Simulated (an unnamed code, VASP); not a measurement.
NbTe2 in VASP and in the unnamed code

```xyz
3
Lattice="3.5223 0.0000 0.0000 -1.7612 3.1127 0.0000 0.0000 0.0000 32.0000" Properties=species:S:1:pos:R:3 pbc="T T T"
Nb    0.0000    0.0000   16.0000
Te    0.0000    2.0628   17.8931
Te    1.7612    1.0499   14.1069
```

Change from the starting cell: strain along x -0.020, atoms relaxed.

Alike in both runs: functional PBE; dispersion D3(BJ); k mesh 15 × 15 × 1; occupations gaussian, width 0.1 eV; no spin polarisation.

The unnamed code relaxed the structure, and its values are those at the end. VASP's run is a single point on that final structure, the one shown.

|  | VASP | unnamed code |
| --- | --- | --- |
| version | VASP 6.6.1 | unnamed code |
| potentials or method | VASP PAW PBE potentials, release 64 (Nb_sv, Te) | scalar-relativistic, plane waves, PAW |
| plane-wave cutoff (eV) | 520 | 420 |
| valence electrons in the cell | 25 | 45 |

```csv
,VASP,unnamed code,unnamed code less VASP
gap on the k mesh at the Fermi level (eV),none,none,-
rms of the force components (eV/Å),0.007,0.003,-0.0033
"work function, face that differs most (eV)",4.55,4.54,-0.005
```

A gap of «none» marks a metal or a gap that the smearing closes. The two sets of potentials don't hold the same shells in valence. The unnamed code warned: «stress_scf_threshold_loose».

Spin-orbit coupling is left out, which matters for the levels of Te.
